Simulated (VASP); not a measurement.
**VASP inputs for Ga2BiAs (ordered alloy on zincblende lattice)**

INCAR

```
NBANDS = 31
NELM = 120
LREAL = .FALSE.
NSW = 0
EDIFF = 1E-7
GGA = CA
ISMEAR = -1
LCHARG = .TRUE.
IBRION = -1
ISIF = 2
ENCUT = 520
PREC = Accurate
LASPH = .TRUE.
LWAVE = .FALSE.
SIGMA = 0.02
LELF = .TRUE.
```

KPOINTS

```
KPOINTS created by Atomic Simulation Environment
0
Gamma
8 8 8
0 0 0
```

KPOINTS_OPT

```
special points
9
Reciprocal
0.0000000000 0.0000000000 0.0000000000 1
0.5000000000 0.0000000000 0.0000000000 1
0.5000000000 0.1874487522 -0.1874487522 1
0.8125512478 0.5000000000 0.1874487522 1
0.5000000000 0.5000000000 0.5000000000 1
0.3437243761 0.0000000000 -0.3437243761 1
0.6562756239 0.3437243761 0.0000000000 1
0.5000000000 0.5000000000 0.0000000000 1
0.6562756239 0.6562756239 0.1874487522 1
```

POSCAR

```
As Bi Ga
 1.0000000000000000
     2.1277348027570038    1.2284482611358918    6.9577156661703565
    -2.1277348027570038    1.2284482611358918    6.9577156661703565
     0.0000000000000000   -2.4568965222717827    6.9577156661703565
 As  Bi  Ga
   1   1   2
Cartesian
  0.0000000000000000 -0.0000000000000000 -0.0091946894377544
 -0.0000000000000000  0.0000000000000007 10.4530747351275171
 -0.0000000000000001  0.0000000000000005 13.2014569271245410
  0.0000000000000000  0.0000000000000001  2.4460967753245368
```

VASP ran with the recommended LDA PAW datasets (46 valence electrons in the cell).

Task: Estimate the main results of this run.

Result: gap between bands v and c -0.35 eV (bands overlap: a metal); least direct gap 0.00 eV; pressure -1.9 GPa; largest force 0.07 eV/Å.

Band v is the last that the valence electrons fill when counted band by band, and c is the next. Levels in eV from the top of v:

```csv
point,v−1,v,c,c+1
Γ,-0.54,0.00,0.05,0.05
L,-2.87,-1.78,0.77,1.74
B1,-2.66,-2.18,1.37,1.60
B,-2.66,-2.18,1.37,1.60
Z,-0.59,-0.31,-0.31,0.92
X,-2.74,-2.19,1.19,2.26
Q,-2.74,-2.19,1.19,2.26
F,-1.46,-1.28,-0.35,0.70
```

Cost: the LDA single point behind this (4 atoms in its input) took 8.2 min of wall time on one MPI rank of Intel Xeon Platinum 8488C. The command was `mpirun -np 1 vasp_std`. The host was shared, so the time is rough.
